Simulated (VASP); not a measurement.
These are PBE GGA, VASP's PBE PAW potentials (set 64) (plane waves; VASP 6.6.1) values and carry that method's errors.

VASP input:

### INCAR
```
! general
SYSTEM =TiN on Fe
PREC   =Normal
ENCUT  =450
LREAL  =Auto
LASPH  =.True.
SYMPREC=1E-4

! electronic loop
EDIFF  =1E-6
NELM   =100
NELMIN =4
ALGO   =Normal
LMAXMIX=4

! smearing
ISMEAR =1
SIGMA  =0.1

! functional
GGA    =PE

! spin
ISPIN  =2
MAGMOM =6*2.5 8*0.0

! output
LWAVE  =.False.
LCHARG =.False.
LORBIT =11
LVHAR  =.True.

! other
LDIPOL =.True.
IDIPOL =3
DIPOL  =0.5 0.5 0.5
```

### KPOINTS
```
Automatic mesh
0
Gamma
8 8 1
0 0 0
```

**POSCAR**
```
TiN on Fe
1
    2.9981330000     0.0000000000     0.0000000000
    0.0000000000     2.9981330000     0.0000000000
    0.0000000000     0.0000000000    30.7350000000
Fe N Ti
6 4 4
Direct
  0.5000000000   0.0000000000   0.2460069548
  0.0000000000   0.5000000000   0.2907564978
  0.5000000000   0.0000000000   0.3387182922
  0.0000000000   0.5000000000   0.3839944485
  0.5000000000   0.0000000000   0.4318297324
  0.0000000000   0.5000000000   0.4688139694
  0.5000000000   0.0000000000   0.5518605146
  0.5000000000   0.0000000000   0.6877167107
  0.0000000000   0.5000000000   0.6183460620
  0.0000000000   0.5000000000   0.7587854245
  0.0000000000   0.5000000000   0.5494755827
  0.5000000000   0.0000000000   0.6181016887
  0.0000000000   0.5000000000   0.6879225064
  0.5000000000   0.0000000000   0.7522496151
```

POTCAR, in this order: Fe N Ti (PBE.64 set). Program: vasp_std. Read from the step before: WAVECAR.

The run wrote:

### OSZICAR
```
       N       E                     dE             d eps       ncg     rms          rms(c)
DAV:   1    -0.122516272534E+03   -0.12252E+03   -0.31103E-01  6672   0.223E+00    0.217E+00
DAV:   2    -0.196663354304E+03   -0.74147E+02   -0.23711E+02  6574   0.795E+01    0.686E+01
DAV:   3    -0.122367082493E+03    0.74296E+02   -0.13221E+02  5894   0.634E+01    0.161E+01
DAV:   4    -0.122709340199E+03   -0.34226E+00   -0.14499E+01  5256   0.202E+01    0.539E+00
DAV:   5    -0.122490290575E+03    0.21905E+00   -0.34421E+00  5560   0.105E+01    0.298E+00
DAV:   6    -0.122523333439E+03   -0.33043E-01   -0.10659E+00  5672   0.842E+00    0.285E+00
DAV:   7    -0.122490716902E+03    0.32617E-01   -0.30212E-01  5778   0.515E+00    0.216E+00
DAV:   8    -0.122452013486E+03    0.38703E-01   -0.16639E-01  5806   0.285E+00    0.903E-01
DAV:   9    -0.122453587662E+03   -0.15742E-02   -0.13630E-02  5678   0.108E+00    0.790E-01
DAV:  10    -0.122451445700E+03    0.21420E-02   -0.62644E-03  5904   0.732E-01    0.519E-01
DAV:  11    -0.122451615944E+03   -0.17024E-03   -0.21496E-03  5966   0.400E-01    0.449E-01
DAV:  12    -0.122450640272E+03    0.97567E-03   -0.10551E-03  5930   0.323E-01    0.318E-01
DAV:  13    -0.122449992188E+03    0.64808E-03   -0.28520E-03  6390   0.368E-01    0.252E-01
DAV:  14    -0.122449902396E+03    0.89792E-04   -0.90429E-04  5548   0.235E-01    0.181E-01
DAV:  15    -0.122449988764E+03   -0.86368E-04   -0.59239E-04  5328   0.162E-01    0.142E-01
DAV:  16    -0.122450153041E+03   -0.16428E-03   -0.45042E-04  5574   0.145E-01    0.119E-01
DAV:  17    -0.122450239523E+03   -0.86482E-04   -0.13815E-04  5116   0.868E-02    0.844E-02
DAV:  18    -0.122450335604E+03   -0.96081E-04   -0.88100E-05  5316   0.672E-02    0.656E-02
DAV:  19    -0.122450380101E+03   -0.44497E-04   -0.84475E-05  5346   0.642E-02    0.560E-02
DAV:  20    -0.122450384629E+03   -0.45285E-05   -0.44923E-05  5382   0.347E-02    0.558E-02
DAV:  21    -0.122450376070E+03    0.85594E-05   -0.23893E-05  5184   0.307E-02    0.490E-02
DAV:  22    -0.122450364156E+03    0.11914E-04   -0.99393E-06  4822   0.163E-02    0.431E-02
DAV:  23    -0.122450377453E+03   -0.13298E-04   -0.60930E-06  4278   0.144E-02    0.413E-02
DAV:  24    -0.122450375985E+03    0.14679E-05   -0.99046E-06  4394   0.156E-02    0.332E-02
DAV:  25    -0.122450406524E+03   -0.30539E-04   -0.10109E-05  4658   0.201E-02    0.292E-02
DAV:  26    -0.122450383253E+03    0.23271E-04   -0.11791E-05  5082   0.172E-02    0.241E-02
DAV:  27    -0.122450381201E+03    0.20523E-05   -0.32546E-06  3800   0.125E-02    0.169E-02
DAV:  28    -0.122450394371E+03   -0.13170E-04   -0.24735E-06  3622   0.887E-03    0.137E-02
DAV:  29    -0.122450416723E+03   -0.22352E-04   -0.59801E-06  4510   0.120E-02    0.975E-03
DAV:  30    -0.122450421805E+03   -0.50818E-05   -0.56617E-06  4382   0.108E-02    0.615E-03
DAV:  31    -0.122450424851E+03   -0.30468E-05   -0.18858E-06  3050   0.655E-03    0.652E-03
DAV:  32    -0.122450428837E+03   -0.39854E-05   -0.10757E-06  2712   0.456E-03    0.768E-03
DAV:  33    -0.122450430233E+03   -0.13964E-05   -0.64178E-07  2646   0.400E-03    0.633E-03
DAV:  34    -0.122450432572E+03   -0.23389E-05   -0.21408E-07  2214   0.289E-03    0.564E-03
DAV:  35    -0.122450436932E+03   -0.43597E-05   -0.39240E-07  2310   0.300E-03    0.513E-03
DAV:  36    -0.122450440121E+03   -0.31887E-05   -0.27923E-07  2110   0.341E-03    0.265E-03
DAV:  37    -0.122450447226E+03   -0.71058E-05   -0.31083E-07  2292   0.261E-03    0.150E-03
DAV:  38    -0.122450452031E+03   -0.48049E-05   -0.17263E-07  2192   0.235E-03    0.222E-03
DAV:  39    -0.122450458034E+03   -0.60032E-05   -0.14661E-07  2214   0.171E-03    0.189E-03
DAV:  40    -0.122450464298E+03   -0.62635E-05   -0.13972E-07  2228   0.145E-03    0.127E-03
DAV:  41    -0.122450472590E+03   -0.82917E-05   -0.34885E-07  2492   0.199E-03    0.120E-03
DAV:  42    -0.122450477959E+03   -0.53696E-05   -0.22850E-07  2396   0.127E-03    0.189E-03
DAV:  43    -0.122450479705E+03   -0.17455E-05   -0.70075E-08  2104   0.131E-03    0.151E-03
DAV:  44    -0.122450481097E+03   -0.13920E-05   -0.60992E-08  2154   0.915E-04    0.995E-04
DAV:  45    -0.122450483030E+03   -0.19330E-05   -0.17433E-07  2402   0.836E-04    0.743E-04
DAV:  46    -0.122450483424E+03   -0.39396E-06   -0.60528E-08  2152   0.808E-04
   1 F= -.12245048E+03 E0= -.12245040E+03  d E =-.245315E-03  mag=     6.9535
```

File OUTCAR:
```
------------------------ aborting loop because EDIFF is reached ----------------------------------------
  FORCE on cell =-STRESS in cart. coord.  units (eV):
  Direction    XX          YY          ZZ          XY          YZ          ZX
  --------------------------------------------------------------------------------------
  Total      -11.1871753    -11.1871753      1.1025645      0.0000000      0.0000000      0.0000000
  in kB      -64.8777856    -64.8777856      6.3941025      0.0000000      0.0000000      0.0000000
  external PRESSURE =     -41.1204896 kB  Pullay stress =       0.0000000 kB
  volume of cell :      276.27
      direct lattice vectors                 reciprocal lattice vectors
     2.998133000  0.000000000  0.000000000     0.333540907  0.000000000  0.000000000
     0.000000000  2.998133000  0.000000000     0.000000000  0.333540907  0.000000000
     0.000000000  0.000000000 30.735000000     0.000000000  0.000000000  0.032536197
 POSITION                                       TOTAL-FORCE (eV/Angst)
 -----------------------------------------------------------------------------------
      1.49907      0.00000      7.56102         0.000000      0.000000      0.842909
      0.00000      1.49907      8.93640         0.000000      0.000000     -0.053241
      1.49907      0.00000     10.41051         0.000000      0.000000     -0.145213
      0.00000      1.49907     11.80207         0.000000      0.000000     -0.191602
      1.49907      0.00000     13.27229         0.000000      0.000000     -0.639732
      0.00000      1.49907     14.40900         0.000000      0.000000     -0.395913
      1.49907      0.00000     16.96143         0.000000      0.000000     -0.026145
      1.49907      0.00000     21.13697         0.000000      0.000000     -0.108128
      0.00000      1.49907     19.00487         0.000000      0.000000     -0.076459
      0.00000      1.49907     23.32127         0.000000      0.000000     -0.126511
      0.00000      1.49907     16.88813         0.000000      0.000000     -0.184534
      1.49907      0.00000     18.99736         0.000000      0.000000      0.400211
      0.00000      1.49907     21.14330         0.000000      0.000000     -0.062382
      1.49907      0.00000     23.12039         0.000000      0.000000      0.766740
 -----------------------------------------------------------------------------------
    total drift:                                0.000000      0.000000      0.013773
  FREE ENERGIE OF THE ION-ELECTRON SYSTEM (eV)
  ---------------------------------------------------
  free  energy   TOTEN  =      -122.4504834237 eV

  energy  without entropy=     -122.4502381087  energy(sigma->0) =     -122.45040165

 total charge

# of ion       s       p       d       tot
------------------------------------------
    1        0.432   0.284   6.095   6.811
    2        0.434   0.434   6.179   7.047
    3        0.444   0.440   6.158   7.041
    4        0.459   0.455   6.137   7.051
    5        0.477   0.472   6.229   7.178
    6        0.493   0.370   6.257   7.119
    7        1.271   2.419   0.000   3.690
    8        1.262   2.487   0.000   3.749
    9        1.260   2.469   0.000   3.729
   10        1.262   2.399   0.000   3.661
   11        0.476   0.816   2.668   3.960
   12        0.492   0.896   2.818   4.206
   13        0.474   0.855   2.824   4.153
   14        0.472   0.794   2.735   4.001
--------------------------------------------------
tot          9.708  15.589  48.100  73.396

 magnetization (x)

# of ion       s       p       d       tot
------------------------------------------
    1        0.010  -0.016   3.034   3.028
    2       -0.017  -0.049   2.589   2.524
    3       -0.006  -0.044   2.660   2.610
    4        0.015  -0.018   2.570   2.566
    5       -0.006  -0.011  -1.881  -1.898
    6       -0.001   0.034  -2.311  -2.278
    7       -0.001  -0.013   0.000  -0.013
    8        0.000   0.003   0.000   0.003
    9        0.000  -0.007   0.000  -0.007
   10       -0.000  -0.005   0.000  -0.005
   11        0.013   0.018   0.224   0.255
   12        0.000   0.001   0.073   0.075
   13        0.000   0.000   0.023   0.024
   14        0.001   0.001   0.036   0.038
--------------------------------------------------
tot          0.010  -0.107   7.017   6.920
```
(Selected blocks of OUTCAR.)

This is a static run at fixed positions, and the structure is not relaxed: forces reach 0.84 eV/Å.  At this cut-off the stress carries a Pulay error, which pulls relaxed volumes low. The run starts from the orbitals of the step before, and it ends with the two Fe layers nearest the TiN antiparallel to the other four. The fully parallel order was not compared, so this may be a higher magnetic state and not the ground state.

The cell is a stack of two materials on one in-plane lattice, with the Fe stretched to fit the TiN.
